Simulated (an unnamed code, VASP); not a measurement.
# MoW (MoW in the B2 ordering) in two plane-wave programs, part 2 of 2

One calculation is typed for both programs; each brings its own data sets. How far apart do they land? The cell is generated by rule, not measured, and may not be a known phase. The cell is taken from a series of runs on this material, whose earlier steps may have relaxed, scaled, displaced or heated it; both programs get it as it stands.

VASP 6.6.1 and the unnamed code.

So far: Set-up; the unnamed code: zone-centre phonons, PBE.

**3. VASP: zone-centre phonons, PBE**

Level of this step: PBE; plane waves and PAW (Mo_sv, W); invented cell (VASP).

The same cell, functional, mesh and smearing now go to VASP, with its own data sets.

Lines of VASP's logs that name or quote its potential files are left out.

File INCAR:

```
SYSTEM = MoW
PREC = Accurate
ENCUT = 600
EDIFF = 1E-08
NELM = 120
ISMEAR = 1
SIGMA = 0.2
LREAL = .FALSE.
ALGO = Normal
GGA = PE
NBANDS = 16
LASPH = .TRUE.
LORBIT = 11
LWAVE = .FALSE.
LCHARG = .FALSE.
ISIF = 2
IBRION = 8
GGA_COMPAT = .FALSE.
```

File POSCAR:

```
MoW
1.0
    3.1723782136      0.0000000000      0.0000000000
    0.0000000000      3.1723782136      0.0000000000
    0.0000000000      0.0000000000      3.1723782136
Mo W
1 1
Direct
    0.0000000000      0.0000000000      0.0000000000
    0.5000000000      0.5000000000      0.5000000000
```

File KPOINTS:

```
Automatic mesh
0
Gamma
9 9 9
0 0 0
```

PAW data sets: Mo_sv and W (PBE family, release 64).

Started as:

```
$ mpirun -np 1 vasp_std
```

Numbers of over 12 decimals in the logs are rounded to 6 here.

Log:

```text
[banner, memory and clock lines left out]
running    1 mpi-ranks, on    1 nodes
 distrk:  each k-point on    1 cores,    1 groups
 distr:  one band on    1 cores,    1 groups

 POSCAR found type information on POSCAR MoW
 POSCAR found :  2 types and       2 ions
 LDA part: xc-table for (Slater+PW92), standard interpolation
 POSCAR, INCAR and KPOINTS ok, starting setup
 FFT: planning ... GRIDC
 FFT: planning ... GRID_SOFT
 FFT: planning ... GRID
 WAVECAR not read
 entering main loop
       N       E                     dE             d eps       ncg     rms          rms(c)
DAV:   1     0.146327564167E+03    0.14633E+03   -0.11622E+04  1120   0.137E+03
DAV:   2    -0.221948857014E+02   -0.16852E+03   -0.16451E+03  1456   0.373E+02
DAV:   3    -0.252904012073E+02   -0.30955E+01   -0.30531E+01  1272   0.482E+01
DAV:   4    -0.253066078027E+02   -0.16207E-01   -0.16202E-01  1288   0.412E+00
DAV:   5    -0.253067249505E+02   -0.11715E-03   -0.11715E-03  1288   0.314E-01    0.243E+01
DAV:   6    -0.242316771225E+02    0.10750E+01   -0.15383E+00  1176   0.106E+01    0.101E+01
DAV:   7    -0.240117682778E+02    0.21991E+00   -0.11129E+00  1376   0.613E+00    0.174E+00
DAV:   8    -0.239607032516E+02    0.51065E-01   -0.41274E-01  1392   0.304E+00    0.151E+00
DAV:   9    -0.239517607803E+02    0.89425E-02   -0.30859E-02  1272   0.135E+00    0.299E-01
DAV:  10    -0.239516434594E+02    0.11732E-03   -0.89755E-04  1240   0.287E-01    0.529E-02
DAV:  11    -0.239516629239E+02   -0.19464E-04   -0.74451E-05  1256   0.656E-02    0.351E-02
DAV:  12    -0.239516629212E+02    0.26207E-08   -0.64730E-06  1184   0.203E-02    0.396E-03
DAV:  13    -0.239516626002E+02    0.32101E-06   -0.44720E-07  1224   0.605E-03    0.352E-03
DAV:  14    -0.239516625584E+02    0.41789E-07   -0.68553E-08  1176   0.243E-03    0.599E-04
DAV:  15    -0.239516625551E+02    0.33019E-08   -0.36667E-09   632   0.551E-04
   1 F= -.23951663E+02 E0= -.23949934E+02  d E =-.518558E-02
 Linear response reoptimize wavefunctions to high precision
DAV:   1    -0.239516625616E+02   -0.64356E-08   -0.25753E-10   600   0.178E-04
DAV:   2    -0.239516625616E+02    0.68212E-11   -0.34853E-11   576   0.558E-05
 Linear response DOF=           2
 Linear response progress:
  Degree of freedom:   1/  2
       N       E                     dE             d eps       ncg     rms          rms(c)
RMM:   1    -0.789384270351E+00   -0.78938E+00    0.39495E+00  2593   0.227E+01
RMM:   2    -0.590584519435E+00    0.19880E+00   -0.29618E-01  3599   0.392E+00    0.182E-01
RMM:   3    -0.589592384599E+00    0.99213E-03   -0.51911E-03  4568   0.539E-01    0.101E-01
RMM:   4    -0.588510754190E+00    0.10816E-02   -0.50352E-04  4893   0.184E-01    0.361E-02
RMM:   5    -0.588382818397E+00    0.12794E-03   -0.91484E-05  4974   0.614E-02    0.249E-02
RMM:   6    -0.588364948047E+00    0.17870E-04   -0.25022E-05  4511   0.275E-02    0.849E-03
RMM:   7    -0.588411816459E+00   -0.46868E-04    0.10681E-05  4536   0.144E-02    0.125E-03
RMM:   8    -0.588418228083E+00   -0.64116E-05    0.31930E-06  5196   0.580E-03    0.394E-04
RMM:   9    -0.588420749177E+00   -0.25211E-05    0.30216E-06  5146   0.179E-03    0.169E-04
RMM:  10    -0.588423961802E+00   -0.32126E-05    0.71670E-07  4914   0.966E-04    0.550E-05
RMM:  11    -0.588425586700E+00   -0.16249E-05    0.61931E-07  5084   0.528E-04    0.218E-05
RMM:  12    -0.588425575576E+00    0.11124E-07    0.43819E-08  5009   0.258E-04    0.107E-05
RMM:  13    -0.588425756427E+00   -0.18085E-06    0.11077E-07  5222   0.143E-04    0.661E-06
RMM:  14    -0.588426336299E+00   -0.57987E-06    0.41182E-08  4761   0.104E-04    0.100E-05
RMM:  15    -0.588425997749E+00    0.33855E-06    0.87776E-08  4514   0.637E-05    0.268E-06
RMM:  16    -0.588426033755E+00   -0.36006E-07    0.35621E-08  4582   0.274E-05    0.229E-06
RMM:  17    -0.588426062242E+00   -0.28487E-07    0.44375E-08  4585   0.160E-05    0.191E-06
RMM:  18    -0.588426158618E+00   -0.96376E-07    0.16216E-08  4545   0.148E-05    0.111E-06
RMM:  19    -0.588426154198E+00    0.44202E-08    0.36074E-09  4555   0.642E-06    0.778E-07
 first order change of Fermi-energy   0.18034E-02
 force on displaced ion       1 direction 1 :  -5.389   0.000  -0.000
 Linear response progress:
  Degree of freedom:   2/  2
       N       E                     dE             d eps       ncg     rms          rms(c)
RMM:   1    -0.114042441571E+00   -0.11404E+00   -0.78797E-02  4647   0.177E+00
RMM:   2    -0.114455258610E+00   -0.41282E-03   -0.38850E-03  3488   0.355E-01    0.157E-01
RMM:   3    -0.114049143402E+00    0.40612E-03   -0.20449E-04  3473   0.940E-02    0.924E-02
RMM:   4    -0.114150286770E+00   -0.10114E-03   -0.34355E-04  3615   0.119E-01    0.181E-02
RMM:   5    -0.114159202907E+00   -0.89161E-05   -0.63994E-06  3615   0.201E-02    0.114E-02
RMM:   6    -0.114167139154E+00   -0.79362E-05   -0.15130E-06  3606   0.896E-03    0.493E-03
RMM:   7    -0.114177713390E+00   -0.10574E-04   -0.23832E-07  3804   0.444E-03    0.117E-03
RMM:   8    -0.114175957052E+00    0.17563E-05   -0.24030E-08  3507   0.134E-03    0.140E-04
RMM:   9    -0.114175215790E+00    0.74126E-06   -0.47477E-09  3765   0.352E-04    0.631E-05
RMM:  10    -0.114174777651E+00    0.43814E-06    0.60664E-11  3661   0.124E-04    0.227E-05
RMM:  11    -0.114174800483E+00   -0.22832E-07   -0.35619E-10  3796   0.314E-05    0.739E-06
RMM:  12    -0.114174783865E+00    0.16618E-07   -0.79876E-10  3776   0.122E-05    0.121E-06
RMM:  13    -0.114174786068E+00   -0.22032E-08   -0.59000E-10  3123   0.210E-06    0.321E-07
 first order change of Fermi-energy  -0.12500E-02
 force on displaced ion       2 direction 1 :  -5.390  -0.000   0.000
 Linear response finished
```

Parts of OUTCAR (step 3):

```text
ion  position               nearest neighbor table
   1  0.000  0.000  0.000-   2 2.75   2 2.75   2 2.75   2 2.75   2 2.75   2 2.75   2 2.75   2 2.75

  LATTYP: Found a simple cubic cell.
 ALAT       =     3.1723782136

 Subroutine GETGRP returns: Found 48 space group operations
 (whereof 48 operations were pure point group operations)

The static configuration has the point symmetry O_h .

 Found     35 irreducible k-points:

   k-points           NKPTS =     35   k-points in BZ     NKDIM =     35   number of bands    NBANDS=     16

   dimension x,y,z NGX =    28 NGY =   28 NGZ =   28
   dimension x,y,z NGXF=    56 NGYF=   56 NGZF=   56

   ENCUT  =  600.0 eV  44.10 Ry    6.64 a.u.   6.34  6.34  6.34*2*pi/ulx,y,z

   NELECT =      20.0000    total number of electrons

 k-points in reciprocal lattice and weights: Automatic mesh
   0.00000000  0.00000000  0.00000000       0.001
   0.11111111  0.00000000  0.00000000       0.008
   0.22222222  0.00000000  0.00000000       0.008
   0.33333333  0.00000000  0.00000000       0.008
   0.44444444  0.00000000  0.00000000       0.008
   0.11111111  0.11111111  0.00000000       0.016
   0.22222222  0.11111111  0.00000000       0.033
   0.33333333  0.11111111  0.00000000       0.033
   0.44444444  0.11111111  0.00000000       0.033
[...]
0.44444444  0.44444444  0.33333333       0.033
   0.44444444  0.44444444  0.44444444       0.011

 average (electrostatic) potential at core
       1 -71.6904       2 -35.8591

  Total       -0.3650834     -0.3650834     -0.3650834      0.0000000     -0.0000000      0.0000000
  in kB      -18.3209438    -18.3209438    -18.3209438      0.0000000     -0.0000000      0.0000000
  external PRESSURE =     -18.3209438 kB  Pullay stress =       0.0000000 kB

  energy-cutoff  :      600.00
  volume of cell :       31.93
      direct lattice vectors                 reciprocal lattice vectors
     3.172378214  0.000000000  0.000000000     0.315220927  0.000000000  0.000000000
     0.000000000  3.172378214  0.000000000     0.000000000  0.315220927  0.000000000
     0.000000000  0.000000000  3.172378214     0.000000000  0.000000000  0.315220927

 POSITION                                       TOTAL-FORCE (eV/Angst)
 -----------------------------------------------------------------------------------
      0.00000      0.00000      0.00000         0.000000      0.000000      0.000000
      1.58619      1.58619      1.58619         0.000000      0.000000      0.000000
 -----------------------------------------------------------------------------------
    total drift:                               -0.000000     -0.000000     -0.000000

 Eigenvectors and eigenvalues of the dynamical matrix
 ----------------------------------------------------

   1 f  =    4.570902 THz    28.719824 2PiTHz  152.468879 cm-1    18.903723 meV
             X         Y         Z           dx          dy          dz
      0.000000  0.000000  0.000000    -0.810588    0.000000   -0.000000
      1.586189  1.586189  1.586189     0.585617   -0.000000    0.000000

   2 f  =    4.570902 THz    28.719824 2PiTHz  152.468879 cm-1    18.903723 meV
             X         Y         Z           dx          dy          dz
      0.000000  0.000000  0.000000     0.000000    0.810588    0.000000
      1.586189  1.586189  1.586189    -0.000000   -0.585617    0.000000

   3 f  =    4.570902 THz    28.719824 2PiTHz  152.468879 cm-1    18.903723 meV
             X         Y         Z           dx          dy          dz
      0.000000  0.000000  0.000000    -0.000000   -0.000000    0.810588
      1.586189  1.586189  1.586189     0.000000    0.000000   -0.585617

   4 f/i=    0.000227 THz     0.001424 2PiTHz    0.007562 cm-1     0.000938 meV
             X         Y         Z           dx          dy          dz
      0.000000  0.000000  0.000000    -0.000000    0.585617    0.000000
      1.586189  1.586189  1.586189     0.000000    0.810588    0.000000

   5 f/i=    0.000227 THz     0.001424 2PiTHz    0.007562 cm-1     0.000938 meV
             X         Y         Z           dx          dy          dz
      0.000000  0.000000  0.000000     0.585617   -0.000000   -0.000000
      1.586189  1.586189  1.586189     0.810588    0.000000    0.000000

   6 f/i=    0.000227 THz     0.001424 2PiTHz    0.007562 cm-1     0.000938 meV
             X         Y         Z           dx          dy          dz
      0.000000  0.000000  0.000000     0.000000    0.000000   -0.585617
      1.586189  1.586189  1.586189    -0.000000    0.000000   -0.810588

 ELASTIC MODULI CONTR FROM IONIC RELAXATION (kBar)
 Direction    XX          YY          ZZ          XY          YZ          ZX
 --------------------------------------------------------------------------------
 XX           0.0000      0.0000      0.0000      0.0000      0.0000      0.0000
 YY           0.0000      0.0000      0.0000      0.0000      0.0000      0.0000
 ZZ           0.0000      0.0000      0.0000      0.0000      0.0000      0.0000
 XY           0.0000      0.0000      0.0000      0.0000      0.0000      0.0000
 YZ           0.0000      0.0000      0.0000      0.0000      0.0000      0.0000
 ZX           0.0000      0.0000      0.0000      0.0000      0.0000      0.0000
 --------------------------------------------------------------------------------
```

The k-mesh is coarse for a metal. The data set W keeps the semicore shell frozen, which is cheaper and a little less accurate.

**4. Side by side**

Known differences besides the potentials themselves: VASP's run holds the zone centre alone; the data sets hold 28 valence electrons in the unnamed code (on its default PAW (the set named soft_2) files) and 20 in VASP; the cutoff is 420 eV in the unnamed code and 600 eV in VASP. Total energies have different zeros and are not compared.

The two programs side by side:

```csv
quantity,unnamed code,VASP,difference
optical mode 1 to 3 (cm⁻¹),155.6,152.5,+2.04 %
```

Modes are paired by rising frequency, not by their patterns, so a pair may set unlike modes beside each other; they are those without the splitting of longitudinal modes.

**5. Summary of results**

| Quantity | Value |
| --- | --- |
| r.m.s. difference of the optical zone-centre modes, each program's sorted by frequency (zone-centre phonons, PBE) | 3.1 cm⁻¹ |
| difference in optical mode 1 to 3 (zone-centre phonons, PBE) | +2.0 % |

In words: The r.m.s. difference of the optical zone-centre modes, each program's sorted by frequency is 3.1 cm⁻¹ (zone-centre phonons, PBE). The data sets hold unlike numbers of valence electrons (28 in the unnamed code and 20 in VASP), so part of the differences may come from the potentials. Among the rows given in per cent, the largest difference of the zone-centre phonons, PBE pair is in optical mode 1 to 3, +2.0 %. Such differences can come from data sets, numerical settings and the points named under the comparisons, not from the functional's error against experiment.

[Lines on the potential files, build, host, timing and source positions are cut from VASP's logs without a mark.]

[Logs are printed without paths, hosts, clocks, repeated set-up lines and the standing remarks that a program may print on its own settings, such as how far it seeks lower states.]

[Hosts, paths, dates, database ids (printed as entryN), source tags and the programs' standing remarks are cut or masked in the printed files.]

[VASP runs that did not converge can be left out without a line of their own.]
